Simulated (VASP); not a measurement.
VASP runs on Er (space group P6_3/mmc) share one base input (PBE GGA, plane waves, VASP's PBE PAW potentials (set 64)) and change the settings named in each case.

### INCAR
```
ALGO = Normal
EDIFF = 1E-6
ENCUT = 300
GGA = PE
ISIF = 2
ISMEAR = 1
ISPIN = 2
LASPH = .TRUE.
LCHARG = .FALSE.
LMAXMIX = 6
LORBIT = 11
LREAL = .FALSE.
LWAVE = .FALSE.
NELM = 100
PREC = Accurate
SIGMA = 0.1
SYSTEM = Er
```

### POSCAR
```
Er
1
    3.6312030000     0.0000000000     0.0000000000
   -1.8156020000     3.1447140000     0.0000000000
    0.0000000000     0.0000000000     5.5725030000
Er
2
Direct
  0.3333330000   0.6666670000   0.2500000000
  0.6666670000   0.3333330000   0.7500000000
```

File KPOINTS:
```
Automatic mesh
0
Gamma
10 10 6
0 0 0
```

POTCAR, in this order: Er (PBE.64 set). Program: vasp_std. The INCAR's line for the spin-polarised start is left out here.

| change | E(σ→0) (eV/atom) | pressure (GPa) | moment (μB per two-atom cell) | −TS (eV per cell) |
|---|---|---|---|---|
| base run | -4.9866 | -0.01 | 4.83 | -0.0148 |
| GGA = PS, IVDW = 11 | -5.4393 | -4.34 | 4.59 | -0.0233 |
| EDIFF = 1E-04 | -4.9864 | -0.36 | 4.81 | -0.0149 |
| KPOINTS 12×12×7 Γ-centred mesh | -4.9854 | 0.13 | 5.10 | -0.0127 |
| SIGMA = 0.3 | -5.0355 | 0.46 | 5.18 | -0.0975 |
| ENCUT = 120 | 2.8392 | -409.56 | -3.31 | -0.0020 |
 Energies of different potentials or functionals have different zeros.  The runs start ferromagnetic. The 4f electrons are in the valence and no Hubbard U is applied; plain PBE treats such open 4f shells poorly, so the moments are not those of real erbium. A cutoff of 120 eV is far too low, and that row's energy, pressure and moment are artefacts of the small basis.

Left out are runs that ran out of time, are held back, or changed the cell or the kind of run, fixed moments of cells without a moment, rows past the twelfth, gaps on odd meshes, pressures of charged cells and columns that move by less than the noise.

The structure comes from a computed database's Er entry; how it stands against other phases isn't given here. The cell was not relaxed at this level, its lattice was scaled by up to 2.5 %.
